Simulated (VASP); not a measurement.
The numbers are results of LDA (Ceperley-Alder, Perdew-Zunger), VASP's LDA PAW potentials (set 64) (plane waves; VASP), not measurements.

VASP ran on this input.

### KPOINTS
```
k-points along high-symmetry lines
15
Line-mode
Reciprocal
  0.000000   0.000000   0.000000 ! GAMMA
  0.500000  -0.500000   0.500000 ! H

  0.500000  -0.500000   0.500000 ! H
  0.000000   0.000000   0.500000 ! N

  0.000000   0.000000   0.500000 ! N
  0.000000   0.000000   0.000000 ! GAMMA

  0.000000   0.000000   0.000000 ! GAMMA
  0.250000   0.250000   0.250000 ! P

  0.250000   0.250000   0.250000 ! P
  0.500000  -0.500000   0.500000 ! H

  0.250000   0.250000   0.250000 ! P
  0.000000   0.000000   0.500000 ! N
```

POSCAR:
```
W
3.1423390
 -0.5000000573   0.5000000573   0.5000000573
  0.5000000573  -0.5000000573   0.5000000573
  0.5000000573   0.5000000573  -0.5000000573
W
1
Cart
  0.5000000573  -0.5000000573   0.5000000573
```

**INCAR**
```
! general
SYSTEM  = W
PREC    = Accurate
ENCUT   = 520   ! plane-wave cut-off (eV)
LREAL   = .FALSE.
LASPH   = .TRUE.
ICHARG  = 11   ! fixed density

! electronic loop
EDIFF   = 1E-7
NELM    = 100   ! most electronic steps
ALGO    = Normal   ! blocked Davidson
LMAXMIX = 6

! smearing
ISMEAR  = 0   ! Gaussian
SIGMA   = 0.05   ! width (eV)

! output
LWAVE   = .FALSE.
LCHARG  = .FALSE.
LORBIT  = 11   ! lm-projected
```

POTCAR, in this order: W_sv (LDA.64 set). Program: vasp_std. Read from the step before: CHGCAR.

The run wrote:

**OUTCAR**
```
 ion  position               nearest neighbor table
   1  0.000  0.000  0.000-
  LATTYP: Found a body centered cubic cell.
 ALAT       =     3.1423393600
 Subroutine PRICEL returns:
 Original cell was already a primitive cell.
 Subroutine GETGRP returns: Found 48 space group operations
The static configuration has the point symmetry O_h .
The dynamic configuration has the point symmetry O_h .
 Subroutine INISYM returns: Found 48 space group operations
   k-points           NKPTS =     90   k-points in BZ     NKDIM =     90   number of bands    NBANDS=     11
   number of dos      NEDOS =    301   number of ions     NIONS =      1
   total plane-waves  NPLWV =   8000
   dimension x,y,z NGX =    20 NGY =   20 NGZ =   20
   dimension x,y,z NGXF=    40 NGYF=   40 NGZF=   40
   ions per type =               1
   PREC   = accura    normal or accurate (medium, high low for compatibility)
   ISTART =      0    job   : 0-new  1-cont  2-samecut
   ICHARG =     11    charge: 1-file 2-atom 10-const
   ISPIN  =      1    spin polarized calculation?
   LNONCOLLINEAR =      F non collinear calculations
   LSORBIT =      F    spin-orbit coupling
   INIWAV =      1    electr: 0-lowe 1-rand  2-diag
   ENCUT  =  520.0 eV  38.22 Ry    6.18 a.u.   5.06  5.06  5.06*2*pi/ulx,y,z
   NELM   =    100;   NELMIN=  2; NELMDL= -5     # of ELM steps
   EDIFF  = 0.1E-06   stopping-criterion for ELM
   LREAL  =      F    real-space projection
   NLSPLINE    = F    spline interpolate recip. space projectors
   LMAXMIX     =    6 max onsite mixed and CHGCAR
   VOSKOWN=      0    Vosko Wilk Nusair interpolation
   EDIFFG = 0.1E-05   stopping-criterion for IOM
   NSW    =      0    number of steps for IOM
   NBLOCK =      1;   KBLOCK =      1    inner block; outer block
   IBRION =     -1    ionic relax: 0-MD 1-quasi-New 2-CG
   NFREE  =      0    steps in history (QN), initial steepest desc. (CG)
   ISIF   =      2    stress and relaxation
   ISYM   =      2    0-nonsym 1-usesym 2-fastsym
   TEIN   =    0.0    initial temperature
   TEBEG  =    0.0;   TEEND  =   0.0 temperature during run
   SMASS  =  -3.00    Nose mass-parameter (am)
...
```

OSZICAR:
```
       N       E                     dE             d eps       ncg     rms          rms(c)
DAV:   1     0.769282981028E+02    0.76928E+02   -0.81776E+03  1980   0.147E+03
DAV:   2    -0.130326626690E+02   -0.89961E+02   -0.86558E+02  2109   0.333E+02
DAV:   3    -0.145816458599E+02   -0.15490E+01   -0.15270E+01  2169   0.427E+01
DAV:   4    -0.145898633975E+02   -0.82175E-02   -0.82164E-02  2165   0.349E+00
DAV:   5    -0.145899338156E+02   -0.70418E-04   -0.70417E-04  2190   0.323E-01
DAV:   6    -0.145899350892E+02   -0.12736E-05   -0.12740E-05  2198   0.417E-02
DAV:   7    -0.145899351190E+02   -0.29875E-07   -0.29784E-07  2127   0.589E-03
   1 F= -.14589935E+02 E0= -.14589933E+02  d E =-.327211E-05
```

File OUTCAR:
```
 val. band max:       11.8327872527   @ k =   0.0000   0.0000   0.1786

 cond. band min:      12.0652170144   @ k =   0.0536   0.0536   0.4464



 k-point     1 :       0.0000    0.0000    0.0000
  band No.  band energies     occupation
      1     -62.0950      2.00000
      2     -25.8682      2.00000
      3     -25.8682      2.00000
      4     -25.8682      2.00000
      5       1.9734      2.00000
      6      10.3328      2.00000
      7      10.3328      2.00000
      8      10.3328      2.00000
      9      13.8690      0.00000
     10      13.8690      0.00000
     11      26.2590      0.00000

 k-point     2 :       0.0357   -0.0357    0.0357
  band No.  band energies     occupation
      1     -62.0911      2.00000
      2     -25.8948      2.00000
      3     -25.8801      2.00000
      4     -25.8801      2.00000
      5       2.1018      2.00000
      6      10.3197      2.00000
      7      10.3197      2.00000
      8      10.3911      2.00000
      9      13.6684      0.00000
     10      13.9369      0.00000
     11      26.4769      0.00000

 k-point     3 :       0.0714   -0.0714    0.0714
  band No.  band energies     occupation
      1     -62.0801      2.00000
      2     -25.9707      2.00000
      3     -25.9152      2.00000
      4     -25.9152      2.00000
      5       2.4781      2.00000
      6      10.2917      2.00000
      7      10.2917      2.00000
      8      10.5649      2.00000
      9      13.1175      0.00000
     10      14.1320      0.00000
     11      27.0940      0.00000

 k-point     4 :       0.1071   -0.1071    0.1071
  band No.  band energies     occupation
      1     -62.0624      2.00000
      2     -26.0854      2.00000
      3     -25.9722      2.00000
      4     -25.9722      2.00000
      5       3.0759      2.00000
      6      10.2787      2.00000
      7      10.2787      2.00000
      8      10.8516      2.00000
      9      12.3304      0.00000
     10      14.4263      0.00000
...
```

The density is held fixed in this step, so its total energy and stress have no physical meaning. Unless said otherwise, spin-orbit coupling is left out, though it shifts the bands of the heavy elements here.

The crystal is W in the bcc structure. It was relaxed first. It is a metal: bands cross the Fermi level, and the "val. band max" and "cond. band min" in the output are only the highest filled and lowest empty levels at the sampled k-points, not the edges of a gap.
